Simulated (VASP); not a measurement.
Crystal: TiSe.

```xyz
2
Lattice="0.0000 3.1030 3.1030 3.1030 0.0000 3.1030 3.1030 3.1030 0.0000" Properties=species:S:1:pos:R:3 pbc="T T T"
Ti    0.0000    0.0000    0.0000
Se    1.5515    1.5515    1.5515
```

The cell comes from a database or a generator and needn't be the stable form of this composition.

Base run:

| Item | Value |
| --- | --- |
| Program | VASP 6.6.1 |
| Functional | PBE |
| Potentials or basis | VASP PAW PBE potentials, release 64 (Ti_sv, Se) |
| Cutoff | 520 eV |
| k mesh | 5 × 5 × 5 |
| Occupations | gaussian, width 0.05 eV |
| Spin | collinear spin, ferromagnetic start |
| Starting moments | [1.0, 0.0] μB |
| Hubbard terms | Ti d U = 8 eV |

Its results: pressure -4.3 GPa; site moments Ti +1.59; Se -0.14 μB.

Question: The run is repeated on the same cell with these changes: further incar settings from ALGO = Fast; EDIFF = 1e-06; NBANDS = 20 to ALGO = Normal; EDIFF = 1e-06; NBANDS = 20; fixed moment from none to 1 μB. What comes out?

Answer: Pressure -0.4 GPa; site moments Ti +1.28; Se -0.12 μB.

Caveats: the total moment is fixed, so each spin has its own Fermi level (some runs).

Of two timed runs behind this (PBE+U single point; inputs of 2 atoms), the shorter took 58 s of wall time and the longer 1.7 min, on one MPI rank of AMD EPYC 7R13 (Zen 3). Launch command: `mpirun -np 1 vasp_std > vasp.out`. The hosts were shared with other jobs, which can slow a run.
